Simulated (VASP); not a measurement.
# Si11TeC12 (a cell with a defect) in VASP: notebook

Aim: see how the results for Si11TeC12 (a cell with a defect) move with the level of theory and the settings. Levels: PBEsol, r2SCAN. Tasks: single point.

Program: VASP 6.6.1. These are calculated values, not measurements. Logs are shortened: lines on timing, memory, paths and dates and some standing lists are left out, and cuts for length are marked.

## 1. The cell of the first run

The cell holds a defect, 24 atoms: a = 6.162 Å, b = 6.162 Å, c = 9.242 Å, α = 60.00°, β = 60.00°, γ = 60.00°.

## 2. Single point, PBEsol

File INCAR:

```
PREC = Accurate
ENCUT = 520
EDIFF = 1E-6
ISMEAR = -1
SIGMA = 0.05
LREAL = F
LASPH = T
NELM = 120
ALGO = Normal
ISIF = 2
LWAVE = F
LCHARG = F
GGA = PS
NBANDS = 67
NELECT = 96.0
ISYM = 0
GGA_COMPAT = F
```

File KPOINTS:

```
Automatic mesh
0
Gamma
  1 1 1
  0.25 0.25 0.25
```

File POSCAR:

```
Si11TeC12
1.0
    0.0000000000      4.3568530000      4.3568530000
    4.3568530000      0.0000000000      4.3568530000
    6.5352800000      6.5352800000      0.0000000000
Si Te C
11 1 12
Direct
    0.9973350000      0.9991160000      0.0001750000
    0.9972960000      0.9990750000      0.6675950000
    0.9985800000      0.0003580000      0.3317190000
    0.4951470000      0.4969240000      0.9969810000
    0.4966020000      0.4983820000      0.6733950000
    0.0109410000      0.4976850000      0.9937380000
    0.4919010000      0.0075780000      0.3296020000
    0.9922590000      0.4930570000      0.6764640000
    0.4959120000      0.0127180000      0.9937360000
    0.0058000000      0.4936850000      0.3295960000
    0.4912790000      0.9940450000      0.6764640000
    0.5024950000      0.5042800000      0.3313250000
    0.1225790000      0.1243550000      0.0843380000
    0.1220390000      0.1238240000      0.7513360000
    0.6366760000      0.6384550000      0.4241920000
    0.1215280000      0.1233010000      0.4172810000
    0.6361020000      0.6378750000      0.0615170000
    0.6229340000      0.6247230000      0.7522240000
    0.1234390000      0.6248360000      0.0838370000
    0.6244430000      0.1016650000      0.4257660000
    0.1265020000      0.6254960000      0.7470940000
    0.6230640000      0.1252190000      0.0838350000
    0.0998760000      0.6262200000      0.4257640000
    0.6237090000      0.1282860000      0.7471010000
```

Potentials or basis: VASP PAW PBE potentials, release 64 (Si, Te, C).

Command:

```bash
> cat potpaw_PBE.64/Si/POTCAR potpaw_PBE.64/Te/POTCAR potpaw_PBE.64/C/POTCAR > POTCAR
> mpirun -np 1 vasp_std > vasp.out
```

OUTCAR:

```text
PREC = Accurate
   ENCUT = 520
   EDIFF = 1E-6
   ISMEAR = -1
   LREAL = F
   LASPH = T
   NELM = 120
   ISIF = 2
   GGA = PS
   NELECT = 96.0
   ISYM = 0

 ion  position               nearest neighbor table
   1  0.997  0.999  0.000-  14 1.88  22 1.88  19 1.88  13 1.90   8 3.02  11 3.02   3 3.07   2 3.07
                             9 3.08   6 3.08  10 3.08   7 3.08   4 3.08   4 3.08   6 3.08   9 3.09
   2  0.997  0.999  0.668-  21 1.88  24 1.88  14 1.89  16 1.89   9 3.05   6 3.05   8 3.07  11 3.07
                             1 3.07   5 3.08   5 3.08   7 3.09  10 3.09  11 3.09   8 3.09   3 3.10
   3  0.999  0.000  0.332-  13 1.87  16 1.88  20 1.89  23 1.89   7 3.05  10 3.05   1 3.07  12 3.08
                            12 3.08   6 3.09   9 3.09   2 3.10  10 3.11   7 3.11
   4  0.495  0.497  0.997-  18 1.85  22 1.87  19 1.87  17 1.91   5 2.98   9 3.00   6 3.00   8 3.01
                            11 3.01  10 3.04   7 3.04   1 3.08   1 3.08  12 3.14
   5  0.497  0.498  0.673-  24 1.86  21 1.86  18 1.87  15 1.89   6 2.98   9 2.98   4 2.98   8 3.05
                            11 3.05   2 3.08   2 3.08  11 3.11   8 3.11  12 3.13
   6  0.011  0.498  0.994-  21 1.86  13 1.88  19 1.89  17 1.89   5 2.98   9 2.99   4 3.00   8 3.01
                             2 3.05  10 3.08   1 3.08   1 3.08   3 3.09  12 3.13
   7  0.492  0.008  0.330-  22 1.86  16 1.86  15 1.87  20 1.87  10 3.00   4 3.04   3 3.05  12 3.06
                             9 3.08   1 3.08   2 3.09  12 3.10   3 3.11
   8  0.992  0.493  0.676-  14 1.86  18 1.86  21 1.88  23 1.89   6 3.01   4 3.01   1 3.02   5 3.05
                             2 3.07  11 3.07  11 3.09   2 3.09   5 3.11  12 3.17
   9  0.496  0.013  0.994-  24 1.86  13 1.88  22 1.89  17 1.89   5 2.98   6 2.99   4 3.00  11 3.01
                             2 3.05   7 3.08   1 3.08   1 3.09   3 3.09  12 3.13
  10  0.006  0.494  0.330-  19 1.86  16 1.86  15 1.87  23 1.87   7 3.00   4 3.04   3 3.05  12 3.06
                             6 3.08   1 3.08   2 3.09  12 3.10   3 3.11
  11  0.491  0.994  0.676-  14 1.86  18 1.86  24 1.88  20 1.89   9 3.01   4 3.01   1 3.02   5 3.05
                             2 3.07   8 3.07   8 3.09   2 3.09   5 3.11  12 3.17
  12  0.502  0.504  0.331-  20 2.03  23 2.03  17 2.04  15 2.05   7 3.06  10 3.06   3 3.08   3 3.08
                            10 3.10   7 3.10   5 3.13   9 3.13   6 3.13   4 3.14  11 3.17   8 3.17
  13  0.123  0.124  0.084-   3 1.87   6 1.88   9 1.88   1 1.90
  14  0.122  0.124  0.751-   8 1.86  11 1.86   1 1.88   2 1.89
  15  0.637  0.638  0.424-   7 1.87  10 1.87   5 1.89  12 2.05
  16  0.122  0.123  0.417-   7 1.86  10 1.86   3 1.88   2 1.89
  17  0.636  0.638  0.062-   6 1.89   9 1.89   4 1.91  12 2.04
  18  0.623  0.625  0.752-   4 1.85  11 1.86   8 1.86   5 1.87
  19  0.123  0.625  0.084-  10 1.86   4 1.87   1 1.88   6 1.89
  20  0.624  0.102  0.426-   7 1.87   3 1.89  11 1.89  12 2.03
  21  0.127  0.625  0.747-   6 1.86   5 1.86   8 1.88   2 1.88
  22  0.623  0.125  0.084-   7 1.86   4 1.87   1 1.88   9 1.89
  23  0.100  0.626  0.426-  10 1.87   3 1.89   8 1.89  12 2.03
  24  0.624  0.128  0.747-   9 1.86   5 1.86  11 1.88   2 1.88

IMPORTANT INFORMATION: All symmetrisations will be switched off!
NOSYMM: (Re-)initialisation of all symmetry stuff for point group C_1.

----------------------------------------------------------------------------------------

                                     Primitive cell

  volume of cell :     248.1076

  direct lattice vectors                    reciprocal lattice vectors
     0.000000000  4.356853000  4.356853000    -0.114761733  0.114761733  0.114761733
     4.356853000  0.000000000  4.356853000     0.114761733 -0.114761733  0.114761733
     6.535280000  6.535280000  0.000000000     0.076507816  0.076507816 -0.076507816

  length of vectors
     6.161520602  6.161520602  9.242281610     0.198773152  0.198773152  0.132515425

  position of ions in fractional coordinates (direct lattice)
     0.997335000  0.999116000  0.000175000
     0.997296000  0.999075000  0.667595000
     0.998580000  0.000358000  0.331719000
     0.495147000  0.496924000  0.996981000
     0.496602000  0.498382000  0.673395000
     0.010941000  0.497685000  0.993738000
[... 16 lines left out ...]
     0.099876000  0.626220000  0.425764000
     0.623709000  0.128286000  0.747101000

  ion indices of the primitive-cell ions
   primitive index   ion index
                 1           1
                 2           2
                 3           3
                 4           4
                 5           5
                 6           6
[... 16 lines left out ...]
                23          23
                24          24

----------------------------------------------------------------------------------------

 KPOINTS: Automatic mesh

Automatic generation of k-mesh.
 Grid dimensions read from file:
 generate k-points for:    1    1    1

 Generating k-lattice:

  Cartesian coordinates                     Fractional coordinates (reciprocal lattice)
    -0.114761733  0.114761733  0.114761733     1.000000000  0.000000000  0.000000000
     0.114761733 -0.114761733  0.114761733     0.000000000  1.000000000  0.000000000
     0.076507816  0.076507816 -0.076507816     0.000000000  0.000000000  1.000000000

  Length of vectors
     0.198773152  0.198773152  0.132515425

  Shift w.r.t. Gamma in fractional coordinates (k-lattice)
     0.250000000  0.250000000  0.250000000

 Subroutine IBZKPT returns following result:
 ===========================================

 Found      1 irreducible k-points:

 Following reciprocal coordinates:
            Coordinates               Weight
  0.250000  0.250000  0.250000      2.000000
   k-points           NKPTS =      1   k-points in BZ     NKDIM =      1   number of bands    NBANDS=     67
   number of dos      NEDOS =    301   number of ions     NIONS =     24
   total plane-waves  NPLWV = 161280
   dimension x,y,z NGX =    48 NGY =   48 NGZ =   70
   dimension x,y,z NGXF=    96 NGYF=   96 NGZF=  140
   ions per type =              11   1  12
   NGX,Y,Z   is equivalent  to a cutoff of  12.95, 12.95, 12.59 a.u.
   NGXF,Y,Z  is equivalent  to a cutoff of  25.90, 25.90, 25.18 a.u.
 SYSTEM =  unknown system
   PREC   = accura    normal or accurate (medium, high low for compatibility)
   ISTART =      0    job   : 0-new  1-cont  2-samecut
   ICHARG =      2    charge: 1-file 2-atom 10-const
   ISPIN  =      1    spin polarized calculation?
   LNONCOLLINEAR =      F non collinear calculations
   LSORBIT =      F    spin-orbit coupling
   LASPH  =      T    aspherical Exc in radial PAW
   ENCUT  =  520.0 eV  38.22 Ry    6.18 a.u.  11.46 11.46 17.18*2*pi/ulx,y,z
   NELM   =    120;   NELMIN=  2; NELMDL= -5     # of ELM steps
   EDIFF  = 0.1E-05   stopping-criterion for ELM
   LREAL  =      F    real-space projection
   EDIFFG = 0.1E-04   stopping-criterion for IOM
   NSW    =      0    number of steps for IOM
   IBRION =     -1    ionic relax: 0-MD 1-quasi-New 2-CG
   NFREE  =      0    steps in history (QN), initial steepest desc. (CG)
   ISIF   =      2    stress and relaxation
   ISYM   =      0    0-nonsym 1-usesym 2-fastsym
   POTIM  = 0.5000    time-step for ionic-motion
   TEBEG  =    0.0;   TEEND  =   0.0 temperature during run
   PSTRESS=    0.0 pullay stress
   NELECT =      96.0000    total number of electrons
   NUPDOWN=      -1.0000    fix difference up-down
   EMIN   =  10.00;   EMAX   =-10.00  energy-range for DOS
   EFERMI =   0.00;   METHOD = LEGACY
   ISMEAR =    -1;   SIGMA  =   0.05  broadening in eV -4-tet -1-fermi 0-gaus
   EFERMI_NEDOS =   21; number of points for ismear=-14 and -15
   IALGO  =     38    algorithm
   IMIX   =      4    mixing-type and parameters
     AMIX     =   0.40;   BMIX     =  1.00
     AMIX_MAG =   1.60;   BMIX_MAG =  1.00
  volume/ion in A,a.u.               =      10.34        69.76
  Fermi-wavevector in a.u.,A,eV,Ry     =   1.192940  2.254330 19.362528  1.423106
  Thomas-Fermi vector in A             =   2.328966
   LORBIT       =      0    0 simple, 1 ext, 2 COOP (PROOUT), +10 PAW based schemes
   GGA     = PS    functional components
   LHFCALC =     F    Hartree Fock is set to
   AEXX    =    0.0000 exact exchange contribution
   IVDW    =     0    specifies the selected vdW correction
   LEPSILON=     F    determine dielectric tensor
   LRPA    =     F    only Hartree local field effects (RPA)
 non-spin polarized calculation
  energy-cutoff  :      520.00
  volume of cell :      248.11
 maximum number of plane-waves:      6674
 NGX is ok and might be reduce to    48
   NGX = 23   NGY = 23   NGZ = 35

 number of electron      96.0000002 magnetization

 Free energy of the ion-electron system (eV)
  ---------------------------------------------------
  ext. energy  EPLUGINS =         0.00000000
  ---------------------------------------------------
  free energy    TOTEN  =      -199.31914609 eV

  energy without entropy =     -199.31914607  energy(sigma->0) =     -199.31914608

 E-fermi :   9.4100     XC(G=0): -11.5489

 val. band max:        8.4573730482   @ k =   0.2500   0.2500   0.2500
 cond. band min:      10.3602363021   @ k =   0.2500   0.2500   0.2500
 fundamental gap:      1.9028632539
 Fermi energy:         9.4100027542

 k-point     1 :       0.2500    0.2500    0.2500
  band No.  band energies     occupation
      1      -7.6909      2.00000
      2      -5.5097      2.00000
      3      -4.7863      2.00000
      4      -4.4392      2.00000
      5      -3.7501      2.00000
      6      -3.7232      2.00000
[... 52 lines left out ...]
     59      14.0528      0.00000
     60      14.1391      0.00000
 [bands above 60 left out]

------------------------ aborting loop because EDIFF is reached ----------------------------------------

  FORCE on cell =-STRESS in cart. coord.  units (eV):
  Direction    XX          YY          ZZ          XY          YZ          ZX
  --------------------------------------------------------------------------------------
  -------------------------------------------------------------------------------------
  Total       -6.8892011     -6.8892279    -17.0907471    -14.8170366      1.8603316      1.8607450
  in kB      -44.4876472    -44.4878199   -110.3650641    -95.6823709     12.0132613     12.0159312
  external PRESSURE =     -66.4468437 kB  Pullay stress =       0.0000000 kB

 VOLUME and BASIS-vectors are now :
 -----------------------------------------------------------------------------
  energy-cutoff  :      520.00
  volume of cell :      248.11
      direct lattice vectors                 reciprocal lattice vectors
     0.000000000  4.356853000  4.356853000    -0.114761733  0.114761733  0.114761733
     4.356853000  0.000000000  4.356853000     0.114761733 -0.114761733  0.114761733
     6.535280000  6.535280000  0.000000000     0.076507816  0.076507816 -0.076507816

 POSITION                                       TOTAL-FORCE (eV/Angst)
 -----------------------------------------------------------------------------------
      4.35415      4.34639      8.69824        -0.000235      0.000309     -0.001042
      8.71574      8.70799      8.69789         0.000218     -0.000259     -0.001777
      2.16944      6.51854      4.35223         0.000822      0.000642     -0.012834
      8.68057      8.67283      4.32231         0.003728      0.003563      0.006006
      6.57220      6.56445      4.33500        -0.006012     -0.006599      0.006491
      8.66270      6.54202      2.21601         0.004950     -0.005887     -0.003996
[... 16 lines left out ...]
      5.51084      3.21763      3.16349         0.039114     -0.033628     -0.041285
      5.44144      7.59992      3.27633        -0.002750     -0.001590      0.002564
 -----------------------------------------------------------------------------------
    total drift:                                0.000247      0.000427     -0.000048

  FREE ENERGIE OF THE ION-ELECTRON SYSTEM (eV)
  ---------------------------------------------------
  free  energy   TOTEN  =      -199.3191460892 eV

  energy  without entropy=     -199.3191460668  energy(sigma->0) =     -199.31914608
```

It took 23 s on 1 thread of AMD EPYC 9R45 (Zen 5), shared host; peak memory 0.37 GiB.

Results:

```
Free energy   : -199.3191 eV
Largest force : 0.066 eV/Å
```

Forces on the atoms (eV/Å):
```
Si   0.000  0.000 -0.001
Si   0.000  0.000 -0.002
Si   0.001  0.001 -0.013
Si   0.004  0.004  0.006
Si  -0.006 -0.007  0.006
Si   0.005 -0.006 -0.004
Si  -0.003  0.011 -0.005
Si  -0.002 -0.008  0.004
Si  -0.005  0.005 -0.005
Si   0.011 -0.003 -0.006
Si  -0.007 -0.002  0.003
Te   0.005  0.005  0.025
C   -0.001 -0.001  0.000
C   -0.001  0.000 -0.002
C    0.031  0.031  0.031
C    0.003  0.002  0.001
C   -0.034 -0.035  0.033
C    0.000  0.001  0.005
C    0.001 -0.001  0.001
C   -0.034  0.039 -0.042
C   -0.002 -0.001  0.002
C   -0.001  0.001  0.000
C    0.039 -0.034 -0.041
C   -0.003 -0.002  0.003
```

Levels at points of the mesh, in eV from the Fermi level:
```tsv
k point	band 46	band 47	band 48	band 49	band 50	band 51
(0.25, 0.25, 0.25)	-1.62	-1.10	-0.95	0.95	2.21	2.35
```

Caveat: the k points lie up to 1.25 Å⁻¹ apart, too coarse for converged energies, forces and pressures; the cell carries a net charge on a neutralising background, which shifts energy and pressure; the cell is charged against a uniform background, so pressure and absolute levels hang on convention; the PAW data sets were made with another functional, which shifts forces and pressure a little; spin-orbit coupling is left out, which moves the levels of the heavy elements.

## 3. Single point, r2SCAN

POSCAR is that of step 2.

File INCAR.step1:

```
SYSTEM = Si11TeC12
ALGO = Normal
EDIFF = 1E-5
ENCUT = 580
GGA = PE
GGA_COMPAT = .False.
ISMEAR = -1
ISYM = 0
LASPH = .True.
LCHARG = .False.
LREAL = .False.
LWAVE = .True.
NBANDS = 67
NELECT = 96.0
NELM = 120
PREC = Accurate
SIGMA = 0.05
```

File INCAR.step2:

```
SYSTEM = Si11TeC12
ALGO = Normal
EDIFF = 1E-6
ENCUT = 580
GGA_COMPAT = .False.
ISIF = 2
ISMEAR = -1
ISTART = 1
ISYM = 0
LASPH = .True.
LCHARG = .False.
LMIXTAU = .True.
LREAL = .False.
LWAVE = .False.
METAGGA = R2SCAN
NBANDS = 67
NELECT = 96.0
NELM = 120
PREC = Accurate
SIGMA = 0.05
```

KPOINTS is that of step 2.

Potentials or basis: VASP PAW PBE potentials, release 64 (Si, Te, C).

Command:

```bash
> cat potpaw_PBE.64/Si/POTCAR potpaw_PBE.64/Te/POTCAR potpaw_PBE.64/C/POTCAR > POTCAR
> cp INCAR.step1 INCAR
> mpirun -np 1 vasp_std > vasp.out
> cp INCAR.step2 INCAR
> mpirun -np 1 vasp_std > vasp.out
```

Wall time 1.7 min (1 thread of AMD EPYC 9R45 (Zen 5), shared host); peak memory 0.44 GiB.

The run converged. Its results:

```
Free energy   : -259.0519 eV
Largest force : 0.117 eV/Å
```

Forces in eV/Å, atoms in the order of the input:
```
Si  -0.008 -0.007  0.004
Si   0.000  0.000 -0.007
Si   0.013  0.013 -0.026
Si  -0.028 -0.028  0.064
Si   0.003  0.002  0.032
Si   0.005 -0.047  0.009
Si  -0.005  0.076 -0.010
Si   0.014 -0.024 -0.004
Si  -0.046  0.006  0.009
Si   0.076 -0.004 -0.011
Si  -0.024  0.014 -0.005
Te   0.026  0.026 -0.032
C    0.004  0.005 -0.002
C    0.011  0.012 -0.002
C   -0.075 -0.075 -0.050
C   -0.019 -0.020  0.030
C    0.026  0.026 -0.046
C    0.016  0.017 -0.053
C   -0.012  0.026 -0.005
C   -0.013 -0.033  0.066
C    0.003  0.040 -0.011
C    0.026 -0.012 -0.006
C   -0.033 -0.013  0.067
C    0.039  0.003 -0.011
```

Levels at points of the mesh, in eV from the Fermi level:
| k point | band 44 | band 45 | band 46 | band 47 | band 48 | band 49 | band 50 | band 51 | band 52 | band 53 |
| --- | --- | --- | --- | --- | --- | --- | --- | --- | --- | --- |
| (0.25, 0.25, 0.25) | -2.49 | -2.23 | -1.97 | -1.42 | -1.22 | 1.19 | 2.41 | 2.61 | 2.70 | 3.27 |

Caveat: the k points lie up to 1.25 Å⁻¹ apart, too coarse for converged energies, forces and pressures; the cell carries a net charge on a neutralising background, which shifts energy and pressure; the cell is charged against a uniform background, so pressure and absolute levels hang on convention; the PAW data sets were made with another functional, which shifts forces and pressure a little; spin-orbit coupling is left out, which moves the levels of the heavy elements.
